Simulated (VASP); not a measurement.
The cell holds one PbS (rock salt) (110) slab, with vacuum along c, ions free to move until forces fall under 0.03 eV/Å, no reconstruction beyond this cell, dipole correction on. Ionisation potential and electron affinity count from the cell's own band edges, surface states included, as read on the k-mesh below without spin–orbit coupling. That mesh misses the corner of the surface zone, onto which some of bulk PbS's L-point band edges fold, and confinement in a film of six layers widens the gap, so both values belong to this film and mesh, not to a thick crystal.

Consider the following.

```
CELL_PARAMETERS angstrom
      4.17141     0.00000     0.00000
      0.00000     5.89927     0.00000
      0.00000     0.00000    27.41138
ATOMIC_POSITIONS crystal
  Pb 0.00000 0.00000 0.30902
  Pb 0.50000 0.50000 0.38017
  Pb 0.00000 0.00000 0.46334
  Pb 0.50000 0.50000 0.53666
  Pb 0.00000 0.00000 0.61983
  Pb 0.50000 0.50000 0.69098
  S  0.50000 0.00000 0.37336
  S  0.00000 0.50000 0.31517
  S  0.50000 0.00000 0.52982
  S  0.00000 0.50000 0.47018
  S  0.50000 0.00000 0.68483
  S  0.00000 0.50000 0.62664
```

These are PBEsol GGA, VASP's PBE PAW potentials (set 64) (plane waves; VASP 6.6.1) values and carry that method's errors. Numerical set-up: 400 eV cut-off, 5×4×1 Γ-centred mesh, Gaussian smearing of 0.050 eV, potentials Pb_d S.

Slab and bulk use different k-meshes, so the surface energy is good to a few per cent at best.

Task: Predict its surface energy, ionisation potential, electron affinity.

Result: 
```yaml
surface_energy: 0.40 J/m²
ionisation_potential: 4.58 eV
electron_affinity: 3.46 eV
```

The cell is a thin slab with vacuum, built from PbS (rock salt): (110) face.
